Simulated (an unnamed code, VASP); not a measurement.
# Ge (germanene, 1 layer) in two plane-wave programs

One calculation is typed for both programs; each brings its own data sets. How far apart do they land? Of the first pair: The structure shown is the start of the unnamed-code relaxation below; VASP solves that cell, so the two are compared at the walk's first step.

Program: the unnamed code. Level of theory: plane waves, with VASP 6.6.1 beside it; PBE. Results are calculated unless marked as measured.

## (1) The structure

The cell holds 2 atoms: 2 Ge. Its edges and angles: a = 4.060 Å, b = 4.060 Å, c = 17.690 Å, α = 90.0°, β = 90.0°, γ = 120.0°. Vacuum lies along c.

## (2) the unnamed code: relaxation, PBE

The unnamed code runs on its default PAW (the set named soft_2) files.

The two programs are compared at the cell with which this relaxation starts, whose forces are those of its first step.

File input.yaml:

```yaml
crystal:
  lattice:
    - [4.06, 0.0, 0.0]
    - [-2.03, 3.5160631394, 0.0]
    - [0.0, 0.0, 17.69]
  atoms:
    - { symbol: Ge, position: [0.6666666667, 0.3333333333, 0.4804974562] }
    - { symbol: Ge, position: [0.3333333333, 0.6666666667, 0.5195025438] }
kpoints:
  mp_grid: { grid: [12, 12, 1] }
hamiltonian:
  xc: pbe
scf:
  occupations: { method: fermi_dirac, width: 0.05 }
  convergence: { dr2_threshold: 1.0e-08 }
efield:
  axis: 3
  dipole_correction: true
  ramp_position: 0.97
  ramp_width: 0.04
relax:
  f_tol: 0.01
  cell: { fix: [c, alpha, beta] }
output:
  write_potential: true
  write_density: true
  volumetric_format: npy
```

On the command line:

```console
> dft run input.yaml --threads 4 --pin off --max-ram 8192MiB --backend cpu --events-out ev --progress --plain --runs-dir out
```

Numbers of over 12 decimals in the logs are rounded to 6 here.

What it wrote:

```text
Warning: relax.cell: scf.convergence.dr2_threshold = 1e-8 eV is looser than the 2e-10 eV advised for a relaxation that steers and ends on the stress (1e-10 eV for each atom of the cell: 2). What an SCF threshold leaves in a stress goes as its square root, and in the free energy as the threshold itself, and one threshold admits the most on a small cell: [figures from the program's tests cut] Set scf.convergence.dr2_threshold to 2e-10 eV or tighter. The threshold is an SCF's pass mark: one that does not reach it within its budget of iterations ends unconverged, or closes short of it on a stop that the run arms, and scf.convergence.dr2_threshold's page says what that costs each kind of run
Engine: dft, aarch64-unknown-linux-gnu
Pseudopotentials: kind: paw
Pseudopotential: Ge, paw, valence charge 14, recommended cutoff 420 eV (normal), Ge.paw
Functional definition: PBE
  parameter kappa = 0.804
  parameter beta = 0.066725
  exchange = pbe_x(kappa = kappa, mu = beta*pi^2/3)
  correlation = pbe_c(beta = beta)
Crystal: 2 atoms, lattice volume = 252.529 Å³
Basis set: ecut = 420 eV, 4919 PW (Γ), exchange–correlation on 60×60×240 points (8 copies of the dense FFT grid, shifted against one another)
Bands: 18, of which v1, the nominal top of the filled ones, is band 14 counted from 1 (13 counted from 0)
Symmetry: 6 space group operations
k-points: 19 of 144 (time reversal used)
Non-local potential: Ge, projectors of the file, l = 0: 2, l = 1: 2, l = 2: 3, l = 3: 1
PAW form: soft (Blöchl's): semilocal exchange-correlation on the pseudo side does not see the compensation charge
PAW one-centre angular grid: Ge, 590 points (default); XC on 64 Gauss nodes
Initial density: superposition of atomic densities (neutral atoms: chi_scale 0, normalization atom), corrected by the library's trained network
Initial wavefunctions: pseudopotential atomic-orbital guess
Functional: x = pbe(κ = 0.804, μ = 0.219515), c = pbe(β = 0.066725)
SCF iter   1: F=—  HF=-8589.010336 eV  |F-HF|=—  |Δ(HF+E_count)|=         —  Δρ=9.77e-4  dr2=3.51e-3  ethr=1.77e-3  p=0.000 e·Å  D=4.43e-5 V/Å  ΔV_dip=-0.00 eV  dr2_dipole=1.53e-9  V_vac-E_F(+/−)=4.45/4.45 eV  ⟨swp⟩=6.4  Hψ=1776  notcnv=0
efield: sawtooth ramp at fractional position 0.9700 (set: `efield.ramp_position`, or a place that a band, a saddle search or an elastic batch's reference lends), width 0.0400; the density the first Hamiltonian is built on has a dipole p = 0.000 e·Å; the dipole correction subtracts the counter field D = 4.43e-5 V/Å, which shifts the + side's vacuum level by -0.00 eV against the − side's; the planar-averaged density in the ramp window peaks in size at 1.1e-5 e/Å³
preconditioner: auto → LDOS  [metal: Δε(μ)=0.000 eV  Ē_g=8.393 eV  σ=0.050 eV  W_gap=0.00  n_scr=28 (ndim 8)  ℏωp=6.6 eV  f_vac=0.741  D(μ)=0.28/eV (n_scr^D=2)  β→1.0]
SCF iter   2: F=—  HF=-8589.010193 eV  |F-HF|=—  |Δ(HF+E_count)|=   1.43e-4  Δρ=4.72e-4  dr2=4.16e-4  ethr=1.25e-5  p=0.000 e·Å  D=6.51e-6 V/Å  ΔV_dip=-0.00 eV  dr2_dipole=1.38e-12  V_vac-E_F(+/−)=4.48/4.48 eV  ⟨swp⟩=2.1  Hψ=837  notcnv=0
SCF iter   3: F=—  HF=-8589.010060 eV  |F-HF|=—  |Δ(HF+E_count)|=   1.33e-4  Δρ=1.23e-4  dr2=4.12e-5  ethr=1.49e-6  p=0.000 e·Å  D=7.35e-6 V/Å  ΔV_dip=-0.00 eV  dr2_dipole=1.50e-11  V_vac-E_F(+/−)=4.48/4.48 eV  ⟨swp⟩=2.0  Hψ=645  notcnv=0
SCF iter   4: F=—  HF=-8589.010022 eV  |F-HF|=—  |Δ(HF+E_count)|=   3.83e-5  Δρ=3.28e-5  dr2=2.64e-6  ethr=1.47e-7  p=0.000 e·Å  D=7.86e-6 V/Å  ΔV_dip=-0.00 eV  dr2_dipole=2.22e-11  V_vac-E_F(+/−)=4.47/4.47 eV  ⟨swp⟩=2.0  Hψ=609  notcnv=0
SCF iter   5: F=—  HF=-8589.010027 eV  |F-HF|=—  |Δ(HF+E_count)|=   5.24e-6  Δρ=6.22e-6  dr2=9.40e-8  ethr=9.44e-9  p=0.000 e·Å  D=6.41e-6 V/Å  ΔV_dip=-0.00 eV  dr2_dipole=1.91e-11  V_vac-E_F(+/−)=4.47/4.47 eV  ⟨swp⟩=2.0  Hψ=609  notcnv=0
SCF iter   6: F=-8589.010027 eV  HF=-8589.010027 eV  |F-HF|=3.39e-8  |Δ(HF+E_count)|=   2.23e-7  Δρ=1.88e-6  dr2=7.34e-9  ethr=3.57e-11  p=0.000 e·Å  D=7.73e-6 V/Å  ΔV_dip=-0.00 eV  dr2_dipole=1.13e-11  V_vac-E_F(+/−)=4.47/4.47 eV  ⟨swp⟩=8.9  Hψ=1964  notcnv=0
SCF 1 converged in 6 iterations: F = -8589.010027 eV  dr2 = 7.34e-9
  greatest PAW one-centre occupation: 0.998 electrons in one spin orbital (limit 2), on the Ge atom at site 0 (counted from 0), in its partial waves of l = 2
relax step   1: F+E_penalty+E_count = -8589.01002703 eV  Δ(F+E_penalty+E_count) = +0.000e0 eV  max|allowed force component| = 6.437e-2 eV/Å  Δτ_max = 0.0000 Å  P = -0.123 GPa  Ω = 252.529 Å³  fix = [c, alpha, beta]  reactions: c -0.028 GPa  (6 SCF iters, accepted)
[...]
relax step   2: F+E_penalty+E_count = -8589.01127678 eV  Δ(F+E_penalty+E_count) = -1.250e-3 eV  max|allowed force component| = 1.753e-2 eV/Å  Δτ_max = 0.0048 Å  P = -0.056 GPa  Ω = 251.473 Å³  energy of the carried Pulay correction = +3.075e-5 eV  fix = [c, alpha, beta]  reactions: c -0.008 GPa  (5 SCF iters, accepted)
[...]
relax step   3: F+E_penalty+E_count = -8589.01158171 eV  Δ(F+E_penalty+E_count) = -3.049e-4 eV  max|allowed force component| = 1.289e-4 eV/Å  Δτ_max = 0.0010 Å  P = +0.002 GPa  Ω = 250.409 Å³  energy of the carried Pulay correction = +6.191e-5 eV  fix = [c, alpha, beta]  reactions: c -0.000 GPa  (5 SCF iters, accepted)
[...]
relax step   4: F+E_penalty+E_count = -8589.01152106 eV  Δ(F+E_penalty+E_count) = +6.065e-5 eV  max|allowed force component| = 1.254e-4 eV/Å  Δτ_max = 0.0000 Å  P = +0.002 GPa  Ω = 250.409 Å³  fix = [c, alpha, beta]  reactions: c -0.000 GPa  stress off target by 2.76e-3 GPa on what of the cell is left free  SCF on the basis re-selected at this cell (its energy is not comparable with the rows above)  (3 SCF iters)
basis re-selected at this cell: Δ(F+E_penalty+E_count) = +6.065e-5 eV, ΔP = +0.000 GPa vs the last step (what re-selecting the basis moved, of the pressure what is left beyond the Pulay correction that the steps carried, after the strain that the cell walked since its last selection, with what the two solves' SCF thresholds leave and, on support functions, any second-order correction that the steps lacked; it is no m [...]
SCF converged after 3 iterations
Free energy (F): -8589.011521 eV
Harris-Foulkes:  -8589.011521 eV  (|F-HF|=1.27e-10)
Internal energy: -8589.009586 eV  (E = F + TS)
E sigma→0 (E₀):  -8589.010553 eV
Entropy (-TS):   -0.001935 eV (-0.968 meV/atom)
Fermi energy:    -2.159362 eV
Dipole field:    D = 0.000005 V/Å  (p = 0.000007 e·Å, saw-weighted, corrected)
Work function:   Φ+ = 4.4677 eV   Φ− = 4.4678 eV
Levels:          The Fermi level and band energies are counted from a zero that moves with the ramp; work functions are not
--- Per-component energies (eV) ---
  E_band       = -587.268945
  E_kinetic    = 219.987286
  E_local      = -16387.262250  (includes V_loc(G=0)·N_el)
  E_nonlocal   = 834.228316
  E_hartree    = 7746.481624
  E_xc         = -149.450814
  E_vxc        = -126.710195  (∫ρ·V_xc dr)
  E_paw        = -4036.755813  (= ΣΔE_a)
  E_vpaw       = -620.475059  (= ΣTr[D̂ρ^β])
  E_aug_tail   = 0.000617  (compensation charges beyond the density's cutoff)
  E_efield     = 0.000000  (sawtooth field / dipole correction)
  E_vefield    = -0.000026  (∫n·V_field dr)
  E_ewald      = 3183.761448
  E_smearing   = -0.001935  (= −TS)
  E_closure    = 0.000000  (closes the sum)
  Σ components = -8589.011521   (vs F -8589.011521, Δ=0.00e0)
--- Forces (eV/Å), atoms counted from 1 ---
  atom   1  Ge     0.00000000     0.00000000     0.00012731
  atom   2  Ge     0.00000000     0.00000000    -0.00012346
  max |Σ_I F_I| component: 3.86e-6 eV/Å
--- Stress (GPa, compression-positive) ---
        0.002760       0.000000       0.000000
        0.000000       0.002760      -0.000000
        0.000000      -0.000000      -0.000046
  P = ⅓ Tr σ = 0.0018 GPa (0.018 kbar)
--- Band table (eV; the first three rows and the last of 19) ---
  k-point 0: bands = [... 10 lower, -13.4216, -5.6783, -2.6411, -2.6411, -1.6903, 0.1630, 1.6947, 1.6947]
  k-point 1: bands = [... 10 lower, -13.3460, -5.7392, -3.5025, -2.7983, -0.8201, 0.1979, 1.5978, 1.9827]
  k-point 2: bands = [... 10 lower, -13.1208, -6.1526, -4.2377, -3.1602, -0.2089, 0.2572, 1.8516, 2.4685]
  k-point 18: bands = [... 10 lower, -10.3947, -10.3947, -5.8810, -2.1594, -2.1593, 2.2559, 4.0512, 4.0512]
--- Relaxed structure (3 steps of the walk, 3 accepted, 1 SCFs on fresh bases) ---
  F+E_penalty+E_count = -8589.01152106 eV   max|allowed force component| = 1.254e-4 eV/Å   (the final SCF, on the basis selected at the relaxed cell)
  cell:  # Å, volume = 250.4089 Å³
    - [4.042924, -1.2638537356390995e-18, 0]
    - [-2.021462, 3.501275, 0]
    - [0, 0, 17.69]
  atoms:
    - { symbol: Ge, position: [0.666667, 0.333333, 0.480825] }
    - { symbol: Ge, position: [0.333333, 0.666667, 0.519175] }
```

Run time: 6.5 s. Hardware: 4 threads of Arm Neoverse V2, shared host; peak memory 0.5 GiB.

Reading the cycles: dr2 is the Hartree energy of the density residual (eV), the measure of convergence; HF is the Harris–Foulkes estimate of the energy, which meets the free energy F at convergence.

## (3) VASP: single point, PBE, start cell, pair 1

The same cell, functional, mesh and smearing now go to VASP, with its own data sets.

Lines of VASP's logs that name or quote its potential files are left out.

File INCAR:

```
SYSTEM = Ge
PREC = Accurate
ENCUT = 410
EDIFF = 1E-06
NELM = 120
ISMEAR = -1
SIGMA = 0.05
LREAL = .FALSE.
ALGO = Normal
GGA = PE
NBANDS = 20
LORBIT = 11
LWAVE = .FALSE.
LCHARG = .FALSE.
ISIF = 2
LDIPOL = .TRUE.
IDIPOL = 3
DIPOL = 0.5 0.5 0.5
LVHAR = .TRUE.
LASPH = .TRUE.
GGA_COMPAT = .FALSE.
NELMDL = -8
```

File POSCAR:

```
Ge
1.0
    4.0600000000      0.0000000000      0.0000000000
   -2.0300000000      3.5160630000      0.0000000000
    0.0000000000      0.0000000000     17.6900000000
Ge
2
Direct
    0.6666666667      0.3333333333      0.4804974562
    0.3333333333      0.6666666667      0.5195025438
```

File KPOINTS:

```
Automatic mesh
0
Gamma
12 12 1
0 0 0
```

The projector-augmented-wave data sets are Ge_d (PBE family, release 64).

On the command line:

```console
> mpirun -np 1 vasp_std
```

What it wrote:

```text
[banner, memory and clock lines left out]
running    1 mpi-ranks, on    1 nodes
 distrk:  each k-point on    1 cores,    1 groups
 distr:  one band on    1 cores,    1 groups

 POSCAR found type information on POSCAR Ge
 POSCAR found :  1 types and       2 ions
 LDA part: xc-table for (Slater+PW92), standard interpolation
 POSCAR, INCAR and KPOINTS ok, starting setup
 FFT: planning ... GRIDC
 FFT: planning ... GRID_SOFT
 FFT: planning ... GRID
 WAVECAR not read
 entering main loop
       N       E                     dE             d eps       ncg     rms          rms(c)
DAV:   1     0.152781328139E+03    0.15278E+03   -0.13580E+04   904   0.149E+03
DAV:   2     0.107790063880E+02   -0.14200E+03   -0.13858E+03   928   0.295E+02
DAV:   3    -0.739994962833E+01   -0.18179E+02   -0.18043E+02   976   0.120E+02
DAV:   4    -0.818895630162E+01   -0.78901E+00   -0.78854E+00   928   0.284E+01
DAV:   5    -0.823044053991E+01   -0.41484E-01   -0.41483E-01  1056   0.633E+00
DAV:   6    -0.823179878937E+01   -0.13582E-02   -0.13582E-02  1080   0.895E-01
DAV:   7    -0.823183892664E+01   -0.40137E-04   -0.40137E-04  1116   0.148E-01
DAV:   8    -0.823184013653E+01   -0.12099E-05   -0.12100E-05  1040   0.261E-02    0.279E+00
DAV:   9    -0.813969787285E+01    0.92142E-01   -0.43338E-02  1084   0.284E+00    0.165E+00
DAV:  10    -0.807768925993E+01    0.62009E-01   -0.13921E-01   996   0.412E+00    0.171E-01
DAV:  11    -0.807734316602E+01    0.34609E-03   -0.18882E-02   888   0.180E+00    0.872E-02
DAV:  12    -0.807644155697E+01    0.90161E-03   -0.16355E-03  1060   0.429E-01    0.485E-02
DAV:  13    -0.807601668486E+01    0.42487E-03   -0.37065E-04   924   0.122E-01    0.207E-02
DAV:  14    -0.807606033179E+01   -0.43647E-04   -0.17178E-04   848   0.753E-02    0.163E-02
DAV:  15    -0.807660864422E+01   -0.54831E-03   -0.11111E-04   800   0.417E-02    0.523E-03
DAV:  16    -0.807668934525E+01   -0.80701E-04   -0.25085E-05   772   0.321E-02    0.364E-03
DAV:  17    -0.807683443645E+01   -0.14509E-03   -0.19086E-05   660   0.153E-02    0.251E-03
DAV:  18    -0.807688426035E+01   -0.49824E-04   -0.27218E-06   724   0.131E-02    0.158E-03
DAV:  19    -0.807695980576E+01   -0.75545E-04   -0.63449E-06   716   0.134E-02    0.107E-03
DAV:  20    -0.807696694648E+01   -0.71407E-05   -0.50150E-07   812   0.110E-02    0.496E-04
DAV:  21    -0.807697619624E+01   -0.92498E-05   -0.51738E-07   676   0.238E-03    0.314E-04
DAV:  22    -0.807697724678E+01   -0.10505E-05   -0.37630E-08   700   0.165E-03    0.166E-04
DAV:  23    -0.807697776227E+01   -0.51549E-06   -0.21368E-08   628   0.101E-03
   1 F= -.80769778E+01 E0= -.80760090E+01  d E =-.193744E-02
```

[end of part 1 of 2]

[Lines on the potential files, build, host, timing and source positions are cut from VASP's logs without a mark.]

[Logs are printed without paths, hosts, clocks, repeated set-up lines and the standing remarks that a program may print on its own settings, such as how far it seeks lower states.]

[Hosts, paths, dates, database ids (printed as entryN), source tags and the programs' standing remarks are cut or masked in the printed files.]

[VASP runs that did not converge can be left out without a line of their own.]
